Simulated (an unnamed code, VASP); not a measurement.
# SnO2 in two plane-wave programs

Aim: how closely do two programs agree when they are given the same cell, functional and k mesh? Of the first pair: The structure shown is the end of the unnamed-code relaxation below.

Program: the unnamed code. Level of theory: plane waves, with VASP 6.6.1 beside it; PBE. Results are calculated unless marked as measured.

### Step 1. The starting structure

The cell holds 3 atoms: 1 Sn and 2 O. Cell: a = 3.227 Å, b = 3.227 Å, c = 28.308 Å, α = 90.0°, β = 90.0°, γ = 120.0°. Vacuum lies along c.

### Step 2. The unnamed code: relaxation, PBE

The unnamed code runs on its PAW soft_1 files.

This run makes the geometry at which the two programs are then compared.

input.yaml reads:

```yaml
crystal:
  lattice:
    - [3.2272770113, 0.0, 0.0]
    - [-1.6136385057, 2.7949038768, 0.0]
    - [0.0, 0.0, 28.308]
  atoms:
    - { symbol: Sn, position: [0.0, 0.0, 0.3532570298] }
    - { symbol: O, position: [0.3333333333, 0.6666666667, 0.3889838098] }
    - { symbol: O, position: [0.6666666667, 0.3333333333, 0.3175302498] }
  periodic: [true, true, false]
kpoints:
  mp_grid: { grid: [9, 9, 1] }
hamiltonian:
  xc: pbe
  pseudopotentials: { kind: paw, paw: { folder: soft_1 } }
scf:
  occupations: { method: gaussian, width: 0.02 }
output:
  forces: true
  stress: true
  eigenvalues: true
  write_density: true
  write_potential: true
  elf: true
  volumetric_format: npy
relax:
  adjacent_minimum: "off"
  f_tol: 0.005
  max_steps: 80
  cell: { stress_2d_tol: 0.02 }
```

Command:

```console
$ dft run input.yaml --threads 4 --pin off --max-ram 16384MiB --backend cpu --events-out ev --progress --plain --runs-dir out
```

Numbers of over 12 decimals in the logs are rounded to 6 here.

The log of the run:

```text
Engine: dft, aarch64-unknown-linux-gnu
Pseudopotentials: kind: paw
Pseudopotential: Sn, paw, valence charge 14, recommended cutoff 420 eV (normal), soft_1/Sn.paw
Pseudopotential: O, paw, valence charge 6, recommended cutoff 420 eV (normal), soft_1/O.paw
Functional definition: PBE
  parameter kappa = 0.804
  parameter beta = 0.066725
  exchange = pbe_x(kappa = kappa, mu = beta*pi^2/3)
  correlation = pbe_c(beta = beta)
Crystal: 3 atoms, lattice volume = 255.336 Å³
Basis set: ecut = 420 eV, 5075 PW (Γ), exchange–correlation on 48×48×384 points (8 copies of the dense FFT grid, shifted against one another)
Bands: 17, of which v1, the nominal top of the filled ones, is band 13 counted from 1 (12 counted from 0)
Symmetry: 12 space group operations
Space group: P-3m1 (ITA 164), of the structure as read, at distance tolerance 6.3e-5 Å
k-points: 12 of 81
Non-local potential: Sn, projectors of the file, l = 0: 2, l = 1: 2, l = 2: 2, l = 3: 1
Non-local potential: O, projectors of the file, l = 0: 2, l = 1: 2, l = 2: 1
PAW form: soft (Blöchl's): semilocal exchange-correlation on the pseudo side does not see the compensation charge
PAW one-centre angular grid: Sn, 590 points (default); XC on 64 Gauss nodes
PAW one-centre angular grid: O, 110 points (default); XC on 64 Gauss nodes
Initial density: superposition of atomic densities (neutral atoms: chi_scale 0, normalization atom)
Initial wavefunctions: pseudopotential atomic-orbital guess
Functional: x = pbe(κ = 0.804, μ = 0.219515), c = pbe(β = 0.066725)
SCF iter   1: F=—  HF=-7161.563093 eV  |F-HF|=—  |Δ(HF+E_count)|=         —  Δρ=6.24e-2  dr2=1.06e1  ethr=3.10e-3  ⟨swp⟩=13.3  Hψ=1833  notcnv=0
preconditioner: auto → none  [insulator: Δε(μ)=4.358 eV  Ē_g=19.250 eV  σ=0.020 eV  W_gap=1.00  n_scr=16 (ndim 8)  ℏωp=11.8 eV  f_vac=0.805  D(μ)=0.00/eV (n_scr^D=0)  ε∞_Penn≈1.4]
SCF iter   2: F=—  HF=-7159.519691 eV  |F-HF|=—  |Δ(HF+E_count)|=    2.04e0  Δρ=4.52e-2  dr2=3.26e0  ethr=3.10e-3  ⟨swp⟩=5.3  Hψ=798  notcnv=0
SCF iter   3: F=—  HF=-7158.625057 eV  |F-HF|=—  |Δ(HF+E_count)|=   8.95e-1  Δρ=9.71e-3  dr2=1.15e-1  ethr=3.10e-3  ⟨swp⟩=4.2  Hψ=688  notcnv=0
SCF iter   4: F=—  HF=-7158.615282 eV  |F-HF|=—  |Δ(HF+E_count)|=   9.78e-3  Δρ=9.84e-4  dr2=2.78e-3  ethr=4.43e-4  ⟨swp⟩=3.8  Hψ=481  notcnv=0
SCF iter   5: F=—  HF=-7158.614101 eV  |F-HF|=—  |Δ(HF+E_count)|=   1.18e-3  Δρ=3.44e-4  dr2=1.62e-4  ethr=1.07e-5  ⟨swp⟩=4.3  Hψ=583  notcnv=0
SCF iter   6: F=—  HF=-7158.614069 eV  |F-HF|=—  |Δ(HF+E_count)|=   3.18e-5  Δρ=1.13e-4  dr2=2.23e-5  ethr=6.22e-7  ⟨swp⟩=3.5  Hψ=446  notcnv=0
SCF iter   7: F=—  HF=-7158.614062 eV  |F-HF|=—  |Δ(HF+E_count)|=   7.00e-6  Δρ=2.35e-5  dr2=9.89e-7  ethr=8.57e-8  ⟨swp⟩=3.2  Hψ=391  notcnv=0
SCF iter   8: F=-7158.614062 eV  HF=-7158.614062 eV  |F-HF|=5.00e-9  |Δ(HF+E_count)|=   6.48e-8  Δρ=2.31e-6  dr2=8.29e-9  ethr=3.85e-10  ⟨swp⟩=22.7  Hψ=2652  notcnv=0
SCF 1 converged in 8 iterations: F = -7158.614062 eV  dr2 = 8.29e-9
  greatest PAW one-centre occupation: 0.996 electrons in one spin orbital (limit 2), on the Sn atom at site 0 (counted from 0), in its partial waves of l = 2
relax step   1: F+E_penalty+E_count = -7158.61406182 eV  Δ(F+E_penalty+E_count) = +0.000e0 eV  max|allowed force component| = 4.158e-4 eV/Å  Δτ_max = 0.0000 Å  P = -0.001 N/m  Ω = 255.336 Å³  fix = [c, alpha, beta]  reactions: c +0.000 N/m  (8 SCF iters, dr2 threshold 1.00e-7 eV, accepted)
Initial density: handed on by an earlier stage of this run
Initial wavefunctions: pseudopotential atomic-orbital guess (no wavefunctions were taken with the density)
iter 1 solved again at ethr=8.23e-8 eV; its pass at ethr=3.10e-3 eV (dr2=2.14e-5 eV) is discarded
SCF iter   1: F=—  HF=-7158.614069 eV  |F-HF|=—  |Δ(HF+E_count)|=         —  Δρ=2.26e-6  dr2=8.91e-9  ethr=8.23e-8  ⟨swp⟩=6.9  Hψ=3002  notcnv=0
preconditioner: auto → none  [insulator: Δε(μ)=2.620 eV  Ē_g=19.174 eV  σ=0.020 eV  W_gap=1.00  n_scr=16 (ndim 8)  ℏωp=11.8 eV  f_vac=0.820  D(μ)=0.00/eV (n_scr^D=0)  ε∞_Penn≈1.4]
SCF iter   2: F=—  HF=-7158.614062 eV  |F-HF|=—  |Δ(HF+E_count)|=   7.52e-6  Δρ=1.69e-6  dr2=4.09e-9  ethr=3.43e-11  ⟨swp⟩=5.4  Hψ=720  notcnv=0
SCF iter   3: F=—  HF=-7158.614062 eV  |F-HF|=—  |Δ(HF+E_count)|=   1.12e-9  Δρ=7.66e-7  dr2=1.54e-9  ethr=1.57e-11  ⟨swp⟩=3.8  Hψ=440  notcnv=0
SCF iter   4: F=—  HF=-7158.614062 eV  |F-HF|=—  |Δ(HF+E_count)|=  2.80e-10  Δρ=1.65e-7  dr2=1.62e-10  ethr=5.91e-12  ⟨swp⟩=3.3  Hψ=384  notcnv=0
SCF iter   5: F=—  HF=-7158.614062 eV  |F-HF|=—  |Δ(HF+E_count)|=  4.55e-11  Δρ=8.84e-8  dr2=2.53e-11  ethr=1.00e-12  ⟨swp⟩=2.9  Hψ=367  notcnv=0
SCF iter   6: F=-7158.614062 eV  HF=-7158.614062 eV  |F-HF|=1.09e-11  |Δ(HF+E_count)|=  1.91e-11  Δρ=2.21e-8  dr2=1.38e-12  ethr=1.00e-12  ⟨swp⟩=12.2  Hψ=1734  notcnv=0
SCF 2 converged in 6 iterations: F = -7158.614062 eV  dr2 = 1.38e-12
relax step   2: F+E_penalty+E_count = -7158.61406182 eV  Δ(F+E_penalty+E_count) = -1.012e-9 eV  max|allowed force component| = 4.223e-4 eV/Å  Δτ_max = 0.0000 Å  P = -0.001 N/m  Ω = 255.336 Å³  fix = [c, alpha, beta]  reactions: c +0.000 N/m  stress off target by 1.36e-3 N/m on what of the cell is left free  SCF on the basis re-selected at this cell (its energy is not comparable with the rows above)  (6 SCF iters)
basis re-selected at this cell: Δ(F+E_penalty+E_count) = -1.012e-9 eV, ΔP = -0.000 N/m vs the last step (what re-selecting the basis moved, of the pressure what is left beyond the Pulay correction that the steps carried, after the strain that the cell walked since its last selection, with what the two solves' SCF thresholds leave and, on support functions, any second-order correction that the steps lacked; it is no m [...]
SCF converged after 6 iterations
Free energy (F): -7158.614062 eV
Harris-Foulkes:  -7158.614062 eV  (|F-HF|=1.09e-11)
Internal energy: -7158.614062 eV  (E = F + TS)
E sigma→0 (E₀):  -7158.614062 eV
Fermi energy:    -7.015090 eV
--- Per-component energies (eV) ---
  E_band       = -503.797759
  E_kinetic    = 505.548330
  E_local      = -42992.124629  (includes V_loc(G=0)·N_el)
  E_nonlocal   = 249.691144
  E_hartree    = 21204.721019
  E_xc         = -267.649163
  E_vxc        = -261.464010  (∫ρ·V_xc dr)
  E_paw        = -4698.354093  (= ΣΔE_a)
  E_vpaw       = -414.892410  (= ΣTr[D̂ρ^β])
  E_aug_tail   = 0.001826  (compensation charges beyond the density's cutoff)
  E_ewald      = 18839.551505
  E_smearing   = -0.000000  (= −TS)
  E_closure    = 0.000000  (closes the sum)
  Σ components = -7158.614062   (vs F -7158.614062, Δ=0.00e0)
--- Forces (eV/Å), atoms counted from 1 ---
  atom   1  Sn     0.00000000     0.00000000     0.00000000
  atom   2  O     -0.00000000     0.00000000     0.00042225
  atom   3  O      0.00000000    -0.00000000    -0.00042225
  max |Σ_I F_I| component: 9.25e-18 eV/Å
--- 2D stress c σ (N/m, compression-positive) ---
       -0.001361       0.000000       0.000000
        0.000000      -0.001361       0.000000
        0.000000       0.000000       0.000000
  P = ½ c Tr σ = -0.0014 N/m
--- Band table (eV; the first three rows and the last of 12) ---
  k-point 0: bands = [... 9 lower, -9.4739, -9.0372, -9.0372, -8.8768, -5.7053, -2.5570, -0.2211, -0.2086]
  k-point 1: bands = [... 9 lower, -9.7819, -9.3346, -8.9013, -8.6206, -5.1253, -2.1376, -0.0420, 0.0377]
  k-point 2: bands = [... 9 lower, -10.3243, -9.5471, -8.7747, -8.4941, -4.0110, -1.3569, 0.3685, 0.7739]
  k-point 11: bands = [... 9 lower, -11.8020, -10.8394, -8.4613, -8.4613, -2.0804, 1.4935, 1.9906, 1.9906]
--- Relaxed structure (1 steps of the walk, 1 accepted, 1 SCFs on fresh bases) ---
  F+E_penalty+E_count = -7158.61406182 eV   max|allowed force component| = 4.223e-4 eV/Å   (the final SCF, on the basis selected at the relaxed cell)
  cell:  # Å, volume = 255.3362 Å³
    - [3.227277, 2.8867585863781498e-11, 0.0]
    - [-1.613639, 2.794904, 0.0]
    - [0.0, 0.0, 28.308]
  atoms:
    - { symbol: Sn, position: [0.0, 0.0, 0.353257] }
    - { symbol: O, position: [0.333333, 0.666667, 0.388984] }
    - { symbol: O, position: [0.666667, 0.333333, 0.317530] }
```

It took 2.6 s on 4 threads of Arm Neoverse V2, shared host; peak memory 0.51 GiB.

### Step 3. VASP: single point, PBE, relaxed cell, pair 1

The same cell, functional, mesh and smearing now go to VASP, with its own data sets.

Lines of VASP's logs that name or quote its potential files are left out.

INCAR reads:

```
SYSTEM = SnO2
PREC = Accurate
ENCUT = 520
EDIFF = 1E-06
NELM = 120
ISMEAR = 0
SIGMA = 0.02
LREAL = .FALSE.
ALGO = Normal
GGA = PE
NBANDS = 19
LORBIT = 11
LWAVE = .FALSE.
LCHARG = .FALSE.
ISIF = 2
LDIPOL = .TRUE.
IDIPOL = 3
DIPOL = 0.5 0.5 0.353
LVHAR = .TRUE.
LASPH = .TRUE.
GGA_COMPAT = .FALSE.
EFERMI = MIDGAP
NELMDL = -8
KPAR = 2
```

POSCAR reads:

```
SnO2
1.0
    3.2272770113      0.0000000000      0.0000000000
   -1.6136385057      2.7949038768      0.0000000000
    0.0000000000      0.0000000000     28.3080000000
Sn O
1 2
Direct
    0.0000000000      0.0000000000      0.3532570298
    0.3333333333      0.6666666667      0.3889838098
    0.6666666667      0.3333333333      0.3175302498
```

KPOINTS reads:

```
Automatic mesh
0
Gamma
9 9 1
0 0 0
```

Potentials, in the order of the species: Sn_d and O (PBE family, release 64).

Command:

```console
$ mpirun -np 2 vasp_std
```

The log of the run:

```text
[banner, memory and clock lines left out]
running    2 mpi-ranks, on    1 nodes
 distrk:  each k-point on    1 cores,    2 groups
 distr:  one band on    1 cores,    1 groups

 POSCAR found type information on POSCAR SnO
 POSCAR found :  2 types and       3 ions
 LDA part: xc-table for (Slater+PW92), standard interpolation
 POSCAR, INCAR and KPOINTS ok, starting setup
 FFT: planning ... GRIDC
 FFT: planning ... GRID_SOFT
 FFT: planning ... GRID
 WAVECAR not read
 entering main loop
       N       E                     dE             d eps       ncg     rms          rms(c)
DAV:   1     0.243338675958E+03    0.24334E+03   -0.11638E+04   528   0.112E+03
DAV:   2     0.160989712214E+02   -0.22724E+03   -0.21849E+03   628   0.269E+02
DAV:   3    -0.203235334922E+02   -0.36423E+02   -0.36338E+02   589   0.130E+02
DAV:   4    -0.211730614438E+02   -0.84953E+00   -0.84891E+00   624   0.239E+01
DAV:   5    -0.211846583783E+02   -0.11597E-01   -0.11596E-01   634   0.274E+00
DAV:   6    -0.211849503428E+02   -0.29196E-03   -0.29196E-03   647   0.412E-01
DAV:   7    -0.211849565542E+02   -0.62115E-05   -0.62115E-05   677   0.542E-02
DAV:   8    -0.211849566169E+02   -0.62624E-07   -0.62497E-07   522   0.603E-03    0.107E+01
DAV:   9    -0.181970497997E+02    0.29879E+01   -0.14081E+01   717   0.603E+01    0.446E+00
DAV:  10    -0.182039784376E+02   -0.69286E-02   -0.77561E-01   465   0.684E+00    0.225E+00
DAV:  11    -0.181846261136E+02    0.19352E-01   -0.78291E-02   556   0.295E+00    0.733E-01
DAV:  12    -0.181820058469E+02    0.26203E-02   -0.14161E-02   705   0.188E+00    0.101E-01
DAV:  13    -0.181825745208E+02   -0.56867E-03   -0.20405E-03   548   0.413E-01    0.383E-02
DAV:  14    -0.181826103000E+02   -0.35779E-04   -0.13626E-04   670   0.112E-01    0.166E-02
DAV:  15    -0.181826361684E+02   -0.25868E-04   -0.11544E-05   578   0.233E-02    0.951E-03
DAV:  16    -0.181827118047E+02   -0.75636E-04   -0.11895E-05   559   0.441E-02    0.598E-03
DAV:  17    -0.181828450345E+02   -0.13323E-03   -0.24359E-05   539   0.202E-02    0.537E-03
DAV:  18    -0.181828761849E+02   -0.31150E-04   -0.34512E-06   511   0.154E-02    0.130E-03
DAV:  19    -0.181828948096E+02   -0.18625E-04   -0.49819E-07   508   0.435E-03    0.895E-04
DAV:  20    -0.181829127832E+02   -0.17974E-04   -0.54581E-07   468   0.377E-03    0.746E-04
DAV:  21    -0.181829187159E+02   -0.59327E-05   -0.19725E-07   499   0.358E-03    0.220E-04
DAV:  22    -0.181829207612E+02   -0.20453E-05   -0.31744E-08   536   0.945E-04    0.258E-04
DAV:  23    -0.181829222448E+02   -0.14836E-05   -0.12951E-08   451   0.707E-04    0.857E-05
DAV:  24    -0.181829225915E+02   -0.34662E-06   -0.25143E-09   510   0.313E-04
   1 F= -.18182923E+02 E0= -.18182923E+02  d E =0.000000E+00
```

Hardware: 2 MPI ranks of AMD EPYC 9R45 (Zen 5), shared host.

From OUTCAR (step 3):

```text
ion  position               nearest neighbor table
   1  0.000  0.000  0.353-   3 2.12   2 2.12   3 2.12   2 2.12   3 2.12   2 2.12
   2  0.333  0.667  0.389-   1 2.12   1 2.12   1 2.12
   3  0.667  0.333  0.318-   1 2.12   1 2.12   1 2.12

  LATTYP: Found a hexagonal cell.
 ALAT       =     3.2272770113
 C/A-ratio  =     8.7714813141

 Subroutine GETGRP returns: Found 12 space group operations
 (whereof  6 operations were pure point group operations)

The static configuration has the point symmetry C_3v.
 The point group associated with its full space group is D_3d.

 Found     12 irreducible k-points:

   k-points           NKPTS =     12   k-points in BZ     NKDIM =     12   number of bands    NBANDS=     19

   dimension x,y,z NGX =    24 NGY =   24 NGZ =  216
   dimension x,y,z NGXF=    48 NGYF=   48 NGZF=  432

   ENCUT  =  520.0 eV  38.22 Ry    6.18 a.u.   6.00  6.00 52.63*2*pi/ulx,y,z

   NELECT =      26.0000    total number of electrons

 k-points in reciprocal lattice and weights: Automatic mesh
   0.00000000  0.00000000  0.00000000       0.012
   0.11111111  0.00000000  0.00000000       0.074
   0.22222222  0.00000000  0.00000000       0.074
   0.33333333  0.00000000  0.00000000       0.074
   0.44444444  0.00000000  0.00000000       0.074
   0.11111111  0.11111111  0.00000000       0.074
   0.22222222  0.11111111  0.00000000       0.148
   0.33333333  0.11111111  0.00000000       0.148
   0.44444444  0.11111111  0.00000000       0.074
   0.22222222  0.22222222  0.00000000       0.074
   0.33333333  0.22222222  0.00000000       0.148
   0.33333333  0.33333333  0.00000000       0.025

 dipolmoment           0.000000      0.000000      0.000003 electrons x Angstroem

 average (electrostatic) potential at core
       1-111.4705       2 -79.7146       3 -79.7146

 E-fermi :  -5.0751

 k-point     1 :       0.0000    0.0000    0.0000
  band No.  band energies     occupation
    ...
      9      -7.5345      2.00000
     10      -7.5345      2.00000
     11      -7.0975      2.00000
     12      -7.0975      2.00000
     13      -6.9334      2.00000
     14      -3.7760      0.00000
     15      -0.6180      0.00000
     16       1.7332      0.00000
     17       1.7565      0.00000
     18       2.0570      0.00000
    ...

 k-point     2 :       0.1111    0.0000    0.0000
  band No.  band energies     occupation
    ...
      9      -8.1174      2.00000
     10      -7.8428      2.00000
     11      -7.3952      2.00000
     12      -6.9612      2.00000
     13      -6.6740      2.00000
     14      -3.1939      0.00000
     15      -0.1982      0.00000
     16       1.9170      0.00000
     17       2.0022      0.00000
     18       2.2770      0.00000
    ...

 k-point     3 :       0.2222    0.0000    0.0000
  band No.  band energies     occupation
    ...
      9      -9.0693      2.00000
     10      -8.3859      2.00000
     11      -7.6027      2.00000
     12      -6.8338      2.00000
     13      -6.5444      2.00000
     14      -2.0773      0.00000
     15       0.5811      0.00000
     16       2.3249      0.00000
     17       2.7365      0.00000
     18       2.9360      0.00000
    ...

  Total        0.2130513      0.2130513      0.0580220     -0.0000000      0.0000000     -0.0000000
  in kB        1.3368493      1.3368493      0.3640749     -0.0000000      0.0000000     -0.0000000
  external PRESSURE =       1.0125912 kB  Pullay stress =       0.0000000 kB

  energy-cutoff  :      520.00
  volume of cell :      255.34
      direct lattice vectors                 reciprocal lattice vectors
     3.227277011  0.000000000  0.000000000     0.309858744  0.178897029  0.000000000
    -1.613638506  2.794903877  0.000000000     0.000000000  0.357794058  0.000000000
     0.000000000  0.000000000 28.308000000     0.000000000  0.000000000  0.035325703

 POSITION                                       TOTAL-FORCE (eV/Angst)
 -----------------------------------------------------------------------------------
      0.00000      0.00000     10.00000        -0.000000      0.000000     -0.000000
     -0.00000      1.86327     11.01135         0.000000     -0.000000      0.055934
      1.61364      0.93163      8.98865        -0.000000      0.000000     -0.055934
 -----------------------------------------------------------------------------------
    total drift:                                0.000000      0.000000      0.000166

  FREE ENERGIE OF THE ION-ELECTRON SYSTEM (eV)
  ---------------------------------------------------
  free  energy   TOTEN  =       -18.1829225915 eV

  energy  without entropy=      -18.1829225915  energy(sigma->0) =      -18.18292259

 vacuum level on the upper side and lower side of the slab         1.957         1.957

 total charge
# of ion       s       p       d       tot
------------------------------------------
    1        0.917   1.031  10.303  12.251
    2        1.576   3.421   0.000   4.997
    3        1.576   3.421   0.000   4.997
--------------------------------------------------
tot          4.070   7.872  10.303  22.245

[... 3 further parts left out ...]
```

The run ends at a pressure of 0.10 GPa, with forces up to 0.056 eV/Å.

### Step 4. Comparison

Known differences besides the potentials themselves: the unnamed code cuts the interaction across the vacuum, VASP repeats the sheet with a dipole correction (LDIPOL); the cutoff is 420 eV in the unnamed code and 520 eV in VASP. Total energies have different zeros and are not compared.

The two programs side by side:

```csv
quantity,unnamed code,VASP,difference
gap on the k mesh (eV),2.620,2.598,+0.022
```

Forces (eV/Å; atoms numbered as in POSCAR):

| atom | unnamed code x, y, z | VASP x, y, z |
| --- | --- | --- |
| Sn1 | 0.000, 0.000, 0.000 | 0.000, 0.000, 0.000 |
| O2 | 0.000, 0.000, 0.000 | 0.000, 0.000, 0.056 |
| O3 | 0.000, 0.000, 0.000 | 0.000, 0.000, -0.056 |

The forces differ by 26 meV/Å r.m.s., where the r.m.s. force is 0.000 eV/Å in the unnamed code and 0.026 eV/Å in VASP: the atoms lie near their places of rest in the unnamed code, so a percentage would say little (all taken over all components). A gap on the mesh is an upper bound, since the band edges may lie between its points. Where the cell holds vacuum, a pressure given here is an average over it and none of the material.

### Step 5. The unnamed code: relaxation, PBE

The two programs are compared at the cell with which this relaxation starts, whose forces are those of its first step.

The structure compared here is the start of the unnamed-code relaxation; VASP solves that cell, so the two are compared at the walk's first step.

input.yaml reads:

```yaml
crystal:
  lattice:
    - [3.32, 0.0, 0.0]
    - [-1.66, 2.8752, 0.0]
    - [0.0, 0.0, 20.0]
  atoms:
    - { symbol: Sn, position: [0.0, 0.0, 0.5] }
    - { symbol: O, position: [0.333333, 0.666667, 0.55635] }
    - { symbol: O, position: [0.666667, 0.333333, 0.44365] }
  periodic: [true, true, false]
kpoints:
  mp_grid: { grid: [9, 9, 1] }
hamiltonian:
  xc: pbe
  pseudopotentials: { kind: paw, paw: { folder: soft_1 } }
scf:
  occupations: { method: gaussian, width: 0.1 }
output:
  forces: true
  stress: true
  eigenvalues: true
relax:
  adjacent_minimum: "off"
  f_tol: 0.05
  max_steps: 80
  cell: { stress_2d_tol: 0.02 }
```

Command:

```console
$ dft run input.yaml --threads 4 --pin off --max-ram 16384MiB --backend cpu --events-out ev --progress --plain --runs-dir out
```

The log of the run:

```text
[...]
--- Band table (eV; the first three rows and the last of 12) ---
[...]
--- Relaxed structure (6 steps of the walk, 6 accepted, 2 SCFs on fresh bases) ---
[...]
cell:  # Å, volume = 255.3362 Å³
    - [3.227277, 0.0, 0.0]
    - [-1.613639, 2.794904, 0.0]
    - [0.0, 0.0, 28.308]
  atoms:
    - { symbol: Sn, position: [0, 0, 0.353257] }
    - { symbol: O, position: [0.333333, 0.666667, 0.388984] }
    - { symbol: O, position: [0.666667, 0.333333, 0.317530] }
[key lines of the parts left out:]
SCF converged after 6 iterations
Free energy (F): -7158.614062 eV
Fermi energy:    -7.011800 eV
P = ½ c Tr σ = -0.0014 N/m
```

It took 8.3 s on 4 threads of Arm Neoverse V2, shared host; peak memory 0.51 GiB.

(Part 1 of 2 ends here.)

[Lines on the potential files, build, host, timing and source positions are cut from VASP's logs without a mark.]

[Logs are printed without paths, hosts, clocks, repeated set-up lines and the standing remarks that a program may print on its own settings, such as how far it seeks lower states.]

[Hosts, paths, dates, database ids (printed as entryN), source tags and the programs' standing remarks are cut or masked in the printed files.]

[VASP runs that did not converge can be left out without a line of their own.]
